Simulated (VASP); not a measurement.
All values below come from LDA (Ceperley-Alder, Perdew-Zunger), VASP's LDA PAW potentials (set 64) (plane waves; VASP 6.6.1).

VASP input:

### POSCAR
```
CeMg3
1
    0.0000000000     3.6874100000     3.6874100000
    3.6874100000     0.0000000000     3.6874100000
    3.6874100000     3.6874100000     0.0000000000
Ce Mg
1 3
Direct
  0.0000000000   0.0000000000   0.0000000000
  0.7500000000   0.7500000000   0.7500000000
  0.2500000000   0.2500000000   0.2500000000
  0.5000000000   0.5000000000   0.5000000000
```

### KPOINTS
```
Regular mesh
0
G
  8 8 8
```

INCAR:
```
SYSTEM = CeMg3
PREC = Accurate; ENCUT = 300; LREAL = F
LASPH = T
EDIFF = 1E-6; NELM = 100; ALGO = Normal
LMAXMIX = 6
ISMEAR = 0; SIGMA = 0.2
ISPIN = 2
ISIF = 2
LWAVE = F; LCHARG = F; LORBIT = 11
```

POTCAR, in this order: Ce Mg (LDA.64 set). Program: vasp_std. The INCAR's line for the spin-polarised start is left out here.

The run wrote:

### OSZICAR
```
       N       E                     dE             d eps       ncg     rms          rms(c)
DAV:   1     0.102772464548E+03    0.10277E+03   -0.46104E+03  1624   0.729E+02
DAV:   2    -0.251024523098E+01   -0.10528E+03   -0.10265E+03  2176   0.169E+02
DAV:   3    -0.117944370183E+02   -0.92842E+01   -0.90897E+01  1828   0.627E+01
DAV:   4    -0.125354997792E+02   -0.74106E+00   -0.69870E+00  3198   0.141E+01
DAV:   5    -0.125574233903E+02   -0.21924E-01   -0.21501E-01  2374   0.245E+00    0.509E+01
DAV:   6    -0.143144580087E+02   -0.17570E+01   -0.21851E+01  2704   0.240E+01    0.855E+01
DAV:   7    -0.168983381707E+02   -0.25839E+01   -0.25628E+00  2724   0.121E+01    0.935E+01
DAV:   8    -0.180557873384E+02   -0.11574E+01   -0.30684E-01  3076   0.372E+00    0.104E+02
DAV:   9    -0.440403990953E+02   -0.25985E+02   -0.36181E+02  2910   0.423E+01    0.142E+03
DAV:  10    -0.492662389839E+02   -0.52258E+01   -0.19107E+01  1872   0.305E+01    0.624E+02
DAV:  11    -0.592406825159E+02   -0.99744E+01   -0.15067E+00  2730   0.809E+00    0.724E+02
DAV:  12    -0.163232921720E+02    0.42917E+02   -0.71478E+01  1790   0.360E+01    0.558E+01
DAV:  13    -0.257939453405E+02   -0.94707E+01   -0.43000E+02  2580   0.113E+02    0.206E+02
DAV:  14    -0.153232034906E+02    0.10471E+02   -0.36688E+01  2286   0.380E+01    0.109E+02
DAV:  15    -0.122421669586E+02    0.30810E+01   -0.74455E+00  2516   0.167E+01    0.333E+01
DAV:  16    -0.123021285116E+02   -0.59962E-01   -0.84961E-01  2876   0.427E+00    0.169E+01
DAV:  17    -0.123832910629E+02   -0.81163E-01   -0.34850E-01  2734   0.270E+00    0.251E+01
DAV:  18    -0.123287577356E+02    0.54533E-01   -0.22280E-01  2658   0.222E+00    0.139E+01
DAV:  19    -0.125340901287E+02   -0.20533E+00   -0.66378E-01  2658   0.358E+00    0.269E+01
DAV:  20    -0.124974106360E+02    0.36679E-01   -0.25689E-02  2508   0.755E-01    0.246E+01
DAV:  21    -0.124197501715E+02    0.77660E-01   -0.64234E-02  2674   0.116E+00    0.193E+01
DAV:  22    -0.123260279465E+02    0.93722E-01   -0.65638E-01  2716   0.327E+00    0.873E+00
DAV:  23    -0.123264070631E+02   -0.37912E-03   -0.31043E-02  2712   0.930E-01    0.755E+00
DAV:  24    -0.123359216064E+02   -0.95145E-02   -0.37400E-02  2680   0.820E-01    0.829E+00
DAV:  25    -0.123618150148E+02   -0.25893E-01   -0.41476E-02  2732   0.857E-01    0.940E+00
DAV:  26    -0.124199876941E+02   -0.58173E-01   -0.69181E-02  2692   0.110E+00    0.131E+01
DAV:  27    -0.123247095224E+02    0.95278E-01   -0.55893E-01  2718   0.310E+00    0.688E+00
DAV:  28    -0.123269467392E+02   -0.22372E-02   -0.76051E-03  2728   0.335E-01    0.856E+00
DAV:  29    -0.123276264376E+02   -0.67970E-03   -0.89784E-04  2440   0.153E-01    0.924E+00
DAV:  30    -0.123288068884E+02   -0.11805E-02   -0.32881E-02  2678   0.771E-01    0.538E+00
DAV:  31    -0.123267818904E+02    0.20250E-02   -0.73876E-03  2636   0.396E-01    0.780E+00
DAV:  32    -0.123268965775E+02   -0.11469E-03   -0.21191E-04  2570   0.576E-02    0.738E+00
DAV:  33    -0.123269063895E+02   -0.98120E-05   -0.17166E-05  2600   0.152E-02    0.743E+00
DAV:  34    -0.123270118908E+02   -0.10550E-03   -0.73369E-05  2692   0.362E-02    0.724E+00
DAV:  35    -0.123270387827E+02   -0.26892E-04   -0.68485E-06  2252   0.102E-02    0.720E+00
DAV:  36    -0.123270558686E+02   -0.17086E-04   -0.26762E-06  1858   0.646E-03    0.720E+00
DAV:  37    -0.123270818363E+02   -0.25968E-04   -0.18479E-06  1640   0.673E-03    0.716E+00
DAV:  38    -0.123270465549E+02    0.35281E-04   -0.36792E-06  2042   0.101E-02    0.724E+00
DAV:  39    -0.123270374549E+02    0.91000E-05   -0.63790E-07  1092   0.444E-03    0.726E+00
DAV:  40    -0.123270408423E+02   -0.33874E-05   -0.13866E-07   908   0.286E-03    0.724E+00
DAV:  41    -0.123270293834E+02    0.11459E-04   -0.44839E-06  1808   0.866E-03    0.729E+00
DAV:  42    -0.123270357274E+02   -0.63440E-05   -0.23913E-06  1486   0.677E-03    0.727E+00
DAV:  43    -0.123271230106E+02   -0.87283E-04   -0.23631E-05  2538   0.222E-02    0.711E+00
DAV:  44    -0.123270943891E+02    0.28621E-04   -0.21453E-05  2048   0.163E-02    0.716E+00
DAV:  45    -0.123271222493E+02   -0.27860E-04   -0.23837E-06  1614   0.804E-03    0.706E+00
DAV:  46    -0.123272064426E+02   -0.84193E-04   -0.34245E-05  2676   0.254E-02    0.689E+00
DAV:  47    -0.123272468234E+02   -0.40381E-04   -0.74656E-06  2364   0.121E-02    0.672E+00
DAV:  48    -0.123273131765E+02   -0.66353E-04   -0.16434E-05  2580   0.188E-02    0.629E+00
DAV:  49    -0.123277606314E+02   -0.44745E-03   -0.53616E-04  2716   0.102E-01    0.492E+00
DAV:  50    -0.123275770042E+02    0.18363E-03   -0.80199E-05  2652   0.372E-02    0.426E+00
DAV:  51    -0.123275380035E+02    0.39001E-04   -0.34448E-05  2648   0.267E-02    0.135E+00
DAV:  52    -0.123273727338E+02    0.16527E-03   -0.11002E-04  2626   0.399E-02    0.686E-01
DAV:  53    -0.123271949481E+02    0.17779E-03   -0.39081E-04  2724   0.828E-02    0.612E-01
DAV:  54    -0.123271756663E+02    0.19282E-04   -0.55340E-05  2982   0.278E-02    0.377E-01
DAV:  55    -0.123271735266E+02    0.21397E-05   -0.22422E-05  2460   0.179E-02    0.262E-01
DAV:  56    -0.123271745389E+02   -0.10123E-05   -0.72692E-06  2136   0.149E-02    0.350E-02
DAV:  57    -0.123271744119E+02    0.12702E-06   -0.27489E-07  1004   0.342E-03
   1 F= -.12327174E+02 E0= -.12238371E+02  d E =-.177607E+00  mag=     0.9635
```

OUTCAR:
```
------------------------ aborting loop because EDIFF is reached ----------------------------------------
  FORCE on cell =-STRESS in cart. coord.  units (eV):
  Direction    XX          YY          ZZ          XY          YZ          ZX
  --------------------------------------------------------------------------------------
  Total       -1.7813097     -1.7813097     -1.7813097     -0.0000000     -0.0000000      0.0000000
  in kB      -28.4613656    -28.4613656    -28.4613656     -0.0000000     -0.0000000      0.0000000
  external PRESSURE =     -28.4613656 kB  Pullay stress =       0.0000000 kB
  volume of cell :      100.28
      direct lattice vectors                 reciprocal lattice vectors
     0.000000000  3.687410000  3.687410000    -0.135596530  0.135596530  0.135596530
     3.687410000  0.000000000  3.687410000     0.135596530 -0.135596530  0.135596530
     3.687410000  3.687410000  0.000000000     0.135596530  0.135596530 -0.135596530
 POSITION                                       TOTAL-FORCE (eV/Angst)
 -----------------------------------------------------------------------------------
      0.00000      0.00000      0.00000        -0.000000     -0.000000     -0.000000
      5.53111      5.53111      5.53111         0.000000      0.000000      0.000000
      1.84370      1.84370      1.84370        -0.000000     -0.000000     -0.000000
      3.68741      3.68741      3.68741        -0.000000     -0.000000     -0.000000
 -----------------------------------------------------------------------------------
    total drift:                                0.000000     -0.000000     -0.000000
  FREE ENERGIE OF THE ION-ELECTRON SYSTEM (eV)
  ---------------------------------------------------
  free  energy   TOTEN  =       -12.3271744119 eV

  energy  without entropy=      -12.1495673439  energy(sigma->0) =      -12.23837088

 total charge

# of ion       s       p       d       f       tot
--------------------------------------------------
    1        2.012   5.645   0.937   1.068   9.662
    2        0.246   0.138   0.011   0.000   0.394
    3        0.246   0.138   0.011   0.000   0.394
    4        0.202   0.139   0.010   0.000   0.351
--------------------------------------------------
tot          2.705   6.060   0.969   1.068  10.802

 magnetization (x)

# of ion       s       p       d       f       tot
--------------------------------------------------
    1       -0.000  -0.001   0.030   0.827   0.856
    2        0.001   0.002   0.001   0.000   0.004
    3        0.001   0.002   0.001   0.000   0.004
    4       -0.001  -0.001   0.000   0.000  -0.001
--------------------------------------------------
tot          0.001   0.003   0.031   0.827   0.863
```
(Selected blocks of OUTCAR.)

At this cut-off the stress carries a Pulay error, which pulls relaxed volumes low.  The run has a spin-polarised start.

The structure comes from a computed database's CeMg3 entry; how it stands against other phases isn't given here. The cell was not relaxed at this level. The run is one of a series of settings (KPOINTS 8×8×8 Γ-centred mesh against the base run), some of them coarse on purpose. VASP warned that the highest band is occupied, so more bands are needed.
